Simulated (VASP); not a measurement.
Method: PBEsol GGA, VASP's PBE PAW potentials (set 64) (plane waves; VASP 6.6.1).

Input for VASP

POSCAR:
```
TiN
1.0
  0.0000000000   2.1031677039   2.1031677039
  2.1031677039   0.0000000000   2.1031677039
  2.1031677039   2.1031677039   0.0000000000
Ti N
1 1
direct
  0.0000000000   0.0000000000   0.0000000000
  0.5000000000   0.5000000000   0.5000000000
```

### INCAR
```
LMAXMIX  =  4   # l cut-off of mixed one-centre charges
SIGMA  =  0.1   # width (eV)
ISIF  =  3   # ions, shape and volume
ENCUT  =  520
NSW  =  60
NELM  =  100   # most electronic steps
EDIFFG  =  -0.01   # ionic stop
ALGO  =  Normal   # blocked Davidson
IBRION  =  2   # conjugate gradients
LREAL  =  F
LWAVE  =  F
ISMEAR  =  1
PREC  =  Accurate
EDIFF  =  1E-6
GGA  =  PS
LCHARG  =  F
LASPH  =  T   # aspherical one-centre terms
SYSTEM  =  TiN
```

### KPOINTS
```
kpoints
0
G
13 13 13
0 0 0
```

POTCAR, in this order: Ti_sv N (PBE.64 set). Program: vasp_std.

The run wrote:

**OSZICAR**
```
       N       E                     dE             d eps       ncg     rms          rms(c)
DAV:   1     0.138416136957E+03    0.13842E+03   -0.88185E+03  2016   0.169E+03
DAV:   2    -0.139299863216E+02   -0.15235E+03   -0.14616E+03  2168   0.415E+02
DAV:   3    -0.251711057993E+02   -0.11241E+02   -0.11064E+02  2480   0.113E+02
DAV:   4    -0.257109227634E+02   -0.53982E+00   -0.53677E+00  2816   0.234E+01
DAV:   5    -0.257262126489E+02   -0.15290E-01   -0.15287E-01  2544   0.352E+00    0.193E+01
DAV:   6    -0.210717808256E+02    0.46544E+01   -0.29412E+01  2444   0.717E+01    0.674E+00
DAV:   7    -0.208161376984E+02    0.25564E+00   -0.29571E+00  2364   0.224E+01    0.516E+00
DAV:   8    -0.208860381244E+02   -0.69900E-01   -0.10955E+00  2168   0.151E+01    0.436E+00
DAV:   9    -0.207861671160E+02    0.99871E-01   -0.26651E-01  2140   0.818E+00    0.103E+00
DAV:  10    -0.207851714414E+02    0.99567E-03   -0.85045E-02  2180   0.434E+00    0.769E-01
DAV:  11    -0.207820806622E+02    0.30908E-02   -0.13278E-02  2128   0.171E+00    0.113E-01
DAV:  12    -0.207820250917E+02    0.55570E-04   -0.95356E-04  3072   0.464E-01    0.406E-02
DAV:  13    -0.207820222956E+02    0.27962E-05   -0.10959E-04  2500   0.155E-01    0.922E-03
DAV:  14    -0.207820223874E+02   -0.91867E-07   -0.37380E-06  2132   0.224E-02
   1 F= -.20782022E+02 E0= -.20781763E+02  d E =-.207820E+02
```

**OUTCAR**
```
------------------------ aborting loop because EDIFF is reached ----------------------------------------
  FORCE on cell =-STRESS in cart. coord.  units (eV):
  Direction    XX          YY          ZZ          XY          YZ          ZX
  --------------------------------------------------------------------------------------
  Total       -0.0174433     -0.0174433     -0.0174433     -0.0000000      0.0000000      0.0000000
  in kB       -1.5020601     -1.5020601     -1.5020601     -0.0000000      0.0000000      0.0000000
  external PRESSURE =      -1.5020601 kB  Pullay stress =       0.0000000 kB
  volume of cell :       18.61
      direct lattice vectors                 reciprocal lattice vectors
     0.000000000  2.103167704  2.103167704    -0.237736629  0.237736629  0.237736629
     2.103167704  0.000000000  2.103167704     0.237736629 -0.237736629  0.237736629
     2.103167704  2.103167704  0.000000000     0.237736629  0.237736629 -0.237736629
 POSITION                                       TOTAL-FORCE (eV/Angst)
 -----------------------------------------------------------------------------------
      0.00000      0.00000      0.00000        -0.000000     -0.000000     -0.000000
      2.10317      2.10317      2.10317         0.000000      0.000000      0.000000
 -----------------------------------------------------------------------------------
    total drift:                                0.000000     -0.000000     -0.000000
  FREE ENERGIE OF THE ION-ELECTRON SYSTEM (eV)
  ---------------------------------------------------
  free  energy   TOTEN  =       -20.7820223874 eV

  energy  without entropy=      -20.7812442018  energy(sigma->0) =      -20.78176299

 reached required accuracy - stopping structural energy minimisation
```
(Selected blocks of OUTCAR.)

**OUTCAR**
```
 val. band max:       11.7002306340   @ k =  -0.1538   0.1538   0.0000

 cond. band min:      11.7115684537   @ k =  -0.3077   0.4615   0.1538


 Fermi energy:        11.7036865371

 k-point     1 :       0.0000    0.0000    0.0000
  band No.  band energies     occupation
      1     -45.9154      2.00000
      2     -21.9759      2.00000
      3     -21.9759      2.00000
      4     -21.9759      2.00000
      5      -5.5427      2.00000
      6       9.6009      2.00000
      7       9.6009      2.00000
      8       9.6009      2.00000
      9      11.0024      2.00000
     10      11.0024      2.00000
     11      11.0024      2.00000
     12      12.2506     -0.00000

 k-point     2 :       0.0769    0.0000    0.0000
  band No.  band energies     occupation
      1     -45.9090      2.00000
      2     -22.0196      2.00000
      3     -21.9794      2.00000
      4     -21.9794      2.00000
      5      -5.4208      2.00000
      6       8.9383      2.00000
      7       9.1030      2.00000
      8       9.1030      2.00000
      9      11.1755      2.00000
     10      11.1755      2.00000
     11      11.3386      2.00000
     12      12.7777     -0.00000

 k-point     3 :       0.1538    0.0000    0.0000
  band No.  band energies     occupation
      1     -45.8915      2.00000
      2     -22.1390      2.00000
      3     -21.9893      2.00000
      4     -21.9893      2.00000
      5      -5.0732      2.00000
      6       7.6874      2.00000
      7       8.2311      2.00000
      8       8.2311      2.00000
      9      11.5281      2.03236
     10      11.5281      2.03236
     11      11.7975     -0.03487
     12      13.8757      0.00000

 k-point     4 :       0.2308    0.0000    0.0000
  band No.  band energies     occupation
      1     -45.8666      2.00000
      2     -22.3036      2.00000
      3     -22.0031      2.00000
      4     -22.0031      2.00000
      5      -4.5516      2.00000
      6       6.3318      2.00000
...
```

The compound is TiN in the rock salt structure. It was relaxed first. The start is the result of an earlier pass. The electron count is odd and the run is not spin-polarised, which forces a metal.
